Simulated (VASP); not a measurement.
Here is a VASP 6.6.1 calculation.

The input INCAR:

```
ALGO = Normal
EDIFF = 1E-6
ENCUT = 520
ISIF = 2
ISMEAR = -4
LASPH = T
LCHARG = F
LREAL = F
LWAVE = F
NBANDS = 8
NELM = 80
PREC = Accurate
SIGMA = 0.1
```

The input KPOINTS:

```
Automatic mesh
0
Gamma
  14 14 14
  0.5 0.5 0.5
```

Contents of POSCAR:

```
Li
1.0
    2.6687814035      0.0000000000      0.0000000000
    0.0000000000      2.6687814035      0.0000000000
    0.0000000000      0.0000000000      2.6687814035
Li
1
Direct
    0.0000000000      0.0000000000      0.0000000000
```

Potentials or basis: VASP PAW LDA potentials, release 64 (Li_sv).

Command:

```sh
$ cat potpaw_LDA.64/Li_sv/POTCAR > POTCAR
$ mpirun -np 1 vasp_std > vasp.out
```

Problem. Estimate the band gap on the k mesh.

Solution. None (metal or under the smearing width).

The LDA single point behind this needed 3.9 s on one MPI rank of AMD EPYC 9R45 (Zen 5). The host was shared, so the time is rough.
